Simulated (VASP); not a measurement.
Output of a VASP run:

File OSZICAR:
```
       N       E                     dE             d eps       ncg     rms          rms(c)
DAV:   1     0.784662577084E+02    0.78466E+02   -0.97890E+03   848   0.106E+03
DAV:   2    -0.211462255567E+02   -0.99612E+02   -0.97748E+02  1092   0.231E+02
DAV:   3    -0.256227051400E+02   -0.44765E+01   -0.44690E+01  1141   0.459E+01
DAV:   4    -0.256788607335E+02   -0.56156E-01   -0.56127E-01  1150   0.592E+00
DAV:   5    -0.256799987267E+02   -0.11380E-02   -0.11379E-02  1162   0.763E-01    0.527E+01
DAV:   6    -0.241824911868E+02    0.14975E+01   -0.48274E+00  1001   0.112E+01    0.382E+01
DAV:   7    -0.241204883201E+02    0.62003E-01   -0.16956E+00  1127   0.824E+00    0.335E+00
DAV:   8    -0.240624093857E+02    0.58079E-01   -0.26781E-01  1022   0.337E+00    0.194E+00
DAV:   9    -0.240593872446E+02    0.30221E-02   -0.33055E-02  1163   0.115E+00    0.829E-01
DAV:  10    -0.240594077126E+02   -0.20468E-04   -0.28419E-03  1113   0.320E-01    0.337E-01
DAV:  11    -0.240594866780E+02   -0.78965E-04   -0.65356E-04  1106   0.153E-01    0.416E-01
DAV:  12    -0.240594290476E+02    0.57630E-04   -0.22284E-04  1085   0.844E-02    0.612E-02
DAV:  13    -0.240594304326E+02   -0.13850E-05   -0.10837E-05  1230   0.242E-02    0.514E-03
DAV:  14    -0.240594306452E+02   -0.21254E-06   -0.60084E-07  1162   0.519E-03    0.216E-03
DAV:  15    -0.240594306552E+02   -0.10011E-07   -0.61815E-08  1127   0.178E-03    0.114E-03
DAV:  16    -0.240594306681E+02   -0.12972E-07   -0.11895E-08   945   0.682E-04    0.884E-04
DAV:  17    -0.240594306731E+02   -0.49320E-08   -0.19213E-09   770   0.276E-04
   1 F= -.24059431E+02 E0= -.24059431E+02  d E =-.240594E+02
       N       E                     dE             d eps       ncg     rms          rms(c)
DAV:   1    -0.240594310980E+02   -0.42989E-06   -0.42790E-05   966   0.331E-02    0.866E-03
DAV:   2    -0.240594311942E+02   -0.96147E-07   -0.18149E-06  1141   0.817E-03    0.461E-03
DAV:   3    -0.240594311602E+02    0.33991E-07   -0.39842E-08  1099   0.134E-03    0.184E-03
DAV:   4    -0.240594311382E+02    0.21999E-07   -0.83677E-09   701   0.507E-04    0.486E-04
DAV:   5    -0.240594311328E+02    0.53524E-08   -0.78144E-10   658   0.201E-04
   2 F= -.24059431E+02 E0= -.24059431E+02  d E =-.459760E-06
       N       E                     dE             d eps       ncg     rms          rms(c)
DAV:   1    -0.240594311752E+02   -0.36968E-07   -0.19374E-05   910   0.223E-02    0.585E-03
DAV:   2    -0.240594312125E+02   -0.37321E-07   -0.85430E-07  1120   0.563E-03    0.317E-03
DAV:   3    -0.240594311916E+02    0.20877E-07   -0.17492E-08   812   0.915E-04    0.137E-03
DAV:   4    -0.240594311752E+02    0.16350E-07   -0.48195E-09   602   0.427E-04    0.239E-04
DAV:   5    -0.240594311726E+02    0.26828E-08   -0.61554E-10   553   0.183E-04
   3 F= -.24059431E+02 E0= -.24059431E+02  d E =-.397308E-07
```

**OUTCAR**
```
------------------------ aborting loop because EDIFF is reached ----------------------------------------
  FORCE on cell =-STRESS in cart. coord.  units (eV):
  Direction    XX          YY          ZZ          XY          YZ          ZX
  --------------------------------------------------------------------------------------
  Total        0.0119865      0.0119865      0.0279186      0.0000000      0.0000000      0.0000000
  in kB        0.2914717      0.2914716      0.6788879      0.0000000      0.0000000      0.0000000
  external PRESSURE =       0.4206104 kB  Pullay stress =       0.0000000 kB
  volume of cell :       65.89
      direct lattice vectors                 reciprocal lattice vectors
     1.794354132 -3.107912315  0.000000000     0.278651795 -0.160879700  0.000000000
     1.794354132  3.107912315  0.000000000     0.278651795  0.160879700  0.000000000
     0.000000000  0.000000000  5.907448017     0.000000000  0.000000000  0.169277833
  FREE ENERGIE OF THE ION-ELECTRON SYSTEM (eV)
  ---------------------------------------------------
  free  energy   TOTEN  =       -24.0594311726 eV

  energy  without entropy=      -24.0594311726  energy(sigma->0) =      -24.05943117

 reached required accuracy - stopping structural energy minimisation
```
(Selected blocks of OUTCAR.)

### POSCAR
```
HfS2
1
    1.7943541318    -3.1079123147    -0.0000000000
    1.7943541318     3.1079123147     0.0000000000
   -0.0000000000     0.0000000000     5.9074480166
Hf S
1 2
Direct
  0.0000000000   0.0000000000   1.0000000000
  0.3333330000   0.6666670000   0.2447732326
  0.6666670000   0.3333330000   0.7552267674
```

Write an INCAR and KPOINTS that could have produced this output.

Several could match; the one computed here: the input of the run itself, PBEsol GGA, plane waves, VASP's PBE PAW potentials (set 64).

### KPOINTS
```
Automatic mesh
0
Gamma
7 7 4
0 0 0
```

**INCAR**
```
SYSTEM = HfS2
PREC = Accurate; ENCUT = 400; LREAL = .False.
LASPH = .True.
EDIFF = 1E-8; NELM = 100; ALGO = Normal
LMAXMIX = 6
ISMEAR = 0; SIGMA = 0.05
GGA = PS
IBRION = 1; NSW = 30; ISIF = 2
EDIFFG = -0.001
LWAVE = .False.; LCHARG = .False.
```

POTCAR, in this order: Hf_pv S (PBE.64 set). Program: vasp_std.

Without a dispersion term in the relaxation, distances and binding between the weakly bound layers, chains or molecules are unreliable, and so is what depends on them.

The compound is HfS2 in the 1T layered structure. This run relaxes the ions in a fixed cell. Symmetry was kept, so distortions that lower it aren't found. The start is the result of an earlier pass.
